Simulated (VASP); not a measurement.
# PtPb (F-43m) in VASP: a series of runs

Runs on PtPb. Level: PBE0. Tasks: single point.

Program: VASP 6.6.1. These are calculated values, not measurements. Logs are shortened: lines on timing, memory, paths and dates and some standing lists are left out, and cuts for length are marked.

### Step 1. The cell of the first run

The structure is cubic, space group F-43m (No. 216). The conventional cell has a = 5.730 Å, b = 5.730 Å, c = 5.730 Å, α = 90.00°, β = 90.00°, γ = 90.00°. Within 3.3 Å of Pt (site symmetry -43m) lie 4 Pb at 2.48 Å. Within 3.3 Å of Pb (site symmetry -43m) lie 4 Pt at 2.48 Å.

### Step 2. Single point, PBE0

Input file POSCAR:

```
PtPb
1.0
    0.0000000000      2.8652001200      2.8652001200
    2.8652001200      0.0000000000      2.8652001200
    2.8652001200      2.8652001200      0.0000000000
Pt Pb
1 1
Direct
    0.2500000000      0.2500000000      0.2500000000
    0.0000000000      0.0000000000      0.0000000000
```

Input file INCAR.step1:

```
SYSTEM = PtPb
  ALGO = Normal
  EDIFF = 1E-5
  ENCUT = 520
  GGA = PE
  ISIF = 2
  ISMEAR = 0
  LASPH = .True.
  LREAL = .False.
  LWAVE = .True.
  NBANDS = 19
  NELM = 80
  PREC = Accurate
  SIGMA = 0.05
```

Input file INCAR.step2:

```
SYSTEM = PtPb
  AEXX = 0.25
  ALGO = Normal
  EDIFF = 1E-6
  ENCUT = 520
  GGA = PE
  ISIF = 2
  ISMEAR = 0
  ISTART = 1
  LASPH = .True.
  LCHARG = .True.
  LELF = .True.
  LHFCALC = .True.
  LREAL = .False.
  LVHAR = .True.
  LWAVE = .False.
  NBANDS = 19
  NELM = 80
  PREC = Accurate
  PRECFOCK = Normal
  SIGMA = 0.05
```

Input file KPOINTS:

```
k-points
0
Gamma
  4 4 4
  0 0 0
```

Potentials or basis: VASP PAW PBE potentials, release 64 (Pt, Pb_d).

Command:

```console
> cat potpaw_PBE.64/Pt/POTCAR potpaw_PBE.64/Pb_d/POTCAR > POTCAR
> cp INCAR.step1 INCAR
> mpirun -np 1 vasp_std > vasp.out
> cp INCAR.step2 INCAR
> mpirun -np 1 vasp_std > vasp.out
```

OUTCAR:

```text
SYSTEM = PtPb
   AEXX = 0.25
   EDIFF = 1E-6
   ENCUT = 520
   GGA = PE
   ISIF = 2
   ISMEAR = 0
   ISTART = 1
   LASPH = .True.
   LHFCALC = .True.
   LREAL = .False.
   NELM = 80
   PREC = Accurate
   PRECFOCK = Normal

 ion  position               nearest neighbor table
   1  0.250  0.250  0.250-   2 2.48   2 2.48   2 2.48   2 2.48
   2  0.000  0.000  0.000-   1 2.48   1 2.48   1 2.48   1 2.48

  LATTYP: Found a face centered cubic cell.
 ALAT       =     5.7304002400

  Lattice vectors:

 A1 = (   0.0000000000,   2.8652001200,   2.8652001200)
 A2 = (   2.8652001200,   0.0000000000,   2.8652001200)
 A3 = (   2.8652001200,   2.8652001200,   0.0000000000)

Analysis of symmetry for initial positions (statically):
=====================================================================
 Subroutine PRICEL returns:
 Original cell was already a primitive cell.

 Routine SETGRP: Setting up the symmetry group for a
 face centered cubic supercell.

 Subroutine GETGRP returns: Found 24 space group operations
 (whereof 24 operations were pure point group operations)
 out of a pool of 48 trial point group operations.

The static configuration has the point symmetry T_d .

Analysis of symmetry for dynamics (positions and initial velocities):
=====================================================================
 Subroutine PRICEL returns:
 Original cell was already a primitive cell.

 Routine SETGRP: Setting up the symmetry group for a
 face centered cubic supercell.

 Subroutine GETGRP returns: Found 24 space group operations
 (whereof 24 operations were pure point group operations)
 out of a pool of 48 trial point group operations.

The dynamic configuration has the point symmetry T_d .

 Subroutine INISYM returns: Found 24 space group operations
 (whereof 24 operations are pure point group operations),
 and found     1 'primitive' translations

----------------------------------------------------------------------------------------

                                     Primitive cell

  volume of cell :      47.0430

  direct lattice vectors                    reciprocal lattice vectors
     0.000000000  2.865200120  2.865200120    -0.174507880  0.174507880  0.174507880
     2.865200120  0.000000000  2.865200120     0.174507880 -0.174507880  0.174507880
     2.865200120  2.865200120  0.000000000     0.174507880  0.174507880 -0.174507880

  length of vectors
     4.052004869  4.052004869  4.052004869     0.302256515  0.302256515  0.302256515

  position of ions in fractional coordinates (direct lattice)
     0.250000000  0.250000000  0.250000000
[... 69 lines left out ...]
   POTIM  = 0.5000    time-step for ionic-motion
   TEBEG  =    0.0;   TEEND  =   0.0 temperature during run
   PSTRESS=    0.0 pullay stress
   NELECT =      24.0000    total number of electrons
   NUPDOWN=      -1.0000    fix difference up-down
   EMIN   =  10.00;   EMAX   =-10.00  energy-range for DOS
   EFERMI =   0.00;   METHOD = LEGACY
   ISMEAR =     0;   SIGMA  =   0.05  broadening in eV -4-tet -1-fermi 0-gaus
   EFERMI_NEDOS =   21; number of points for ismear=-14 and -15
   IALGO  =     38    algorithm
   IMIX   =      1    mixing-type and parameters
     AMIX     =   0.40;   BMIX     =  1.00
     AMIX_MAG =   1.60;   BMIX_MAG =  1.00
  volume/ion in A,a.u.               =      23.52       158.73
  Fermi-wavevector in a.u.,A,eV,Ry     =   1.308118  2.471985 23.281921  1.711173
  Thomas-Fermi vector in A             =   2.438807
   LORBIT       =      0    0 simple, 1 ext, 2 COOP (PROOUT), +10 PAW based schemes
   GGA     = PE    functional components
   LHFCALC =     T    Hartree Fock is set to
   PRECFOCK=normal    Normal, Fast or Accurate (Low or Medium for compatibility)
   ENCUT4O =  -1.0   cutoff for four orbital integrals eV
   NKREDX  =     1    reduce k-point grid by
   NKREDY  =     1    reduce k-point grid by
   NKREDZ  =     1    reduce k-point grid by
   AEXX    =    0.2500 exact exchange contribution
   HFSCREEN=    0.0000 screening length (either q_TF or 0.3 A-1)
   HFSCREENC=   0.0000 screening length for correlation (either q_TF or 0.3 A-1)
   ENCUTFOCK=  -1.0 apply spherical cutoff to Coloumb kernel
   IVDW    =     0    specifies the selected vdW correction
   LEPSILON=     F    determine dielectric tensor
   LRPA    =     F    only Hartree local field effects (RPA)
 non-spin polarized calculation
 Gauss-broadening in eV      SIGMA  =   0.05
  energy-cutoff  :      520.00
  volume of cell :       47.04
 maximum number of plane-waves:      1283
  NGX = 24; NGY = 24; NGZ = 24

 number of electron      24.0000000 magnetization

 Free energy of the ion-electron system (eV)
  ---------------------------------------------------
  ext. energy  EPLUGINS =         0.00000000
  ---------------------------------------------------
  free energy    TOTEN  =       -10.88409449 eV

  energy without entropy =      -10.88144985  energy(sigma->0) =      -10.88277217

 E-fermi :   8.0715     XC(G=0):  -8.5224

 val. band max:        8.0714986151   @ k =  -0.2500   0.5000   0.2500
 cond. band min:       8.4508576490   @ k =  -0.2500   0.2500   0.0000
 fundamental gap:      0.3793590339
 Fermi energy:         8.0714986152

 k-point     1 :       0.0000    0.0000    0.0000
  band No.  band energies     occupation
      1     -11.7509      2.00000
      2     -11.7509      2.00000
      3     -11.7509      2.00000
      4     -11.6457      2.00000
      5     -11.6457      2.00000
      6      -5.5232      2.00000
[... 153 lines left out ...]
      6      -2.9010      2.00000
[... 11 lines left out ...]
     18      18.9132      0.00000
     19      24.6648      0.00000

------------------------ aborting loop because EDIFF is reached ----------------------------------------

  FORCE on cell =-STRESS in cart. coord.  units (eV):
  Direction    XX          YY          ZZ          XY          YZ          ZX
  --------------------------------------------------------------------------------------
  -------------------------------------------------------------------------------------
  Total        7.8977810      7.8977810      7.8977810      0.0000000     -0.0000000      0.0000000
  in kB      268.9804966    268.9804966    268.9804966      0.0000000     -0.0000000      0.0000000
  external PRESSURE =     268.9804966 kB  Pullay stress =       0.0000000 kB

 VOLUME and BASIS-vectors are now :
 -----------------------------------------------------------------------------
  energy-cutoff  :      520.00
  volume of cell :       47.04
      direct lattice vectors                 reciprocal lattice vectors
     0.000000000  2.865200120  2.865200120    -0.174507880  0.174507880  0.174507880
     2.865200120  0.000000000  2.865200120     0.174507880 -0.174507880  0.174507880
     2.865200120  2.865200120  0.000000000     0.174507880  0.174507880 -0.174507880

 POSITION                                       TOTAL-FORCE (eV/Angst)
 -----------------------------------------------------------------------------------
      1.43260      1.43260      1.43260         0.000000      0.000000     -0.000000
      0.00000      0.00000      0.00000        -0.000000     -0.000000      0.000000
 -----------------------------------------------------------------------------------
    total drift:                               -0.000004     -0.000009      0.000001

  FREE ENERGIE OF THE ION-ELECTRON SYSTEM (eV)
  ---------------------------------------------------
  free  energy   TOTEN  =       -10.8840944929 eV

  energy  without entropy=      -10.8814498543  energy(sigma->0) =      -10.88277217
```

Wall time 14 min (1 thread of Intel Xeon Platinum 8175M at 2.50GHz (Skylake/Cascade Lake), shared host); peak memory 0.2 GiB.

What came out:

```
Free energy            : -10.8841 eV
Pressure               : 26.9 GPa
Band gap on the k mesh : zero (bands 12 and 13 overlap by 7.45 eV)
```

Levels at points of the mesh, in eV from the Fermi level:
```
           k point  band 9  band 10  band 11  band 12  band 13  band 14  band 15  band 16
(0.00, 0.00, 0.00)   -6.18    -4.66    -4.66     5.57     7.76     7.76     7.76     8.65
(0.50, 0.00, 0.00)   -5.89    -4.56    -4.56    -3.80     4.17     4.17     6.13     9.23
(0.50, 0.50, 0.00)   -4.74    -4.74    -4.05    -3.11    -0.38    -0.38     6.35     6.37
```

Caveat: the k points lie up to 0.47 Å⁻¹ apart, too coarse for converged energies and pressures of a metal; the PAW data sets were made with another functional, which shifts forces and pressure a little; spin-orbit coupling is left out, which moves the levels of the heavy elements.

[end of part 1 of 3]
